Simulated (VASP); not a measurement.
Method: PBEsol GGA, VASP's PBE PAW potentials (set 64) (plane waves; VASP).

A VASP calculation is set up with these files.

**KPOINTS**
```
Automatic mesh
0
Gamma
5 5 5
0 0 0
```

**INCAR**
```
SYSTEM = FeRuO3
PREC = Accurate
ENCUT = 400
EDIFF = 1E-6
NELM = 100
ALGO = Normal
LREAL = .FALSE.
LASPH = .TRUE.
ISMEAR = 0
SIGMA = 0.2
GGA = PS
LMAXMIX = 4
LWAVE = .FALSE.
LCHARG = .FALSE.
ISIF = 2
ISPIN = 2
MAGMOM = 4.0 0.0 0.0 0.0 0.0
LORBIT = 11
```

### POSCAR
```
FeRuO3
1
    3.6394680000     0.0000000000     0.0000000000
    0.0000000000     3.6394680000     0.0000000000
    0.0000000000     0.0000000000     3.6394680000
Fe Ru O
1 1 3
Direct
  0.0000000000   0.0000000000   0.0000000000
  0.5000000000   0.5000000000   0.5000000000
  0.0000000000   0.5000000000   0.5000000000
  0.5000000000   0.5000000000   0.0000000000
  0.5000000000   0.0000000000   0.5000000000
```

POTCAR, in this order: Fe Ru_pv O (PBE.64 set). Program: vasp_std.

At this cut-off the stress carries a Pulay error, which pulls relaxed volumes low. Only Fe was given a starting moment, and other spin orders were not tried in this run.

What does the run give for the energy per atom (σ→0), cell moment, pressure, band gap (on the k-mesh)?

```json
{
  "energy per atom (σ→0)": "-7.150 eV/atom",
  "cell_moment": "2.60 μB",
  "band gap (on the k-mesh)": "none (metal, semimetal or under 0.01 eV)",
  "pressure": "30.99 GPa"
}
```

**OSZICAR**
```
...
DAV:  17    -0.357955002952E+02   -0.13183E-01   -0.76940E-03  1248   0.738E-01    0.691E-01
DAV:  18    -0.357974028915E+02   -0.19026E-02   -0.25142E-03  1274   0.444E-01    0.503E-01
DAV:  19    -0.357969242084E+02    0.47868E-03   -0.19618E-03  1316   0.375E-01    0.249E-01
DAV:  20    -0.357974121040E+02   -0.48790E-03   -0.69684E-04  1392   0.239E-01    0.929E-02
DAV:  21    -0.357974796713E+02   -0.67567E-04   -0.72392E-05  1276   0.644E-02    0.347E-02
DAV:  22    -0.357974991772E+02   -0.19506E-04   -0.20912E-05  1122   0.410E-02    0.250E-02
DAV:  23    -0.357974999640E+02   -0.78672E-06   -0.23068E-06   668   0.126E-02
   1 F= -.35797500E+02 E0= -.35752237E+02  d E =-.905258E-01  mag=     2.6022
```

The structure was generated: FeRuO3 was put into an ordered model structure, which need not be its known phase. The cell was not relaxed at this level. The k-mesh is coarse (spacing up to 0.35 per Å, 2π included), so the numbers may not be converged in it.
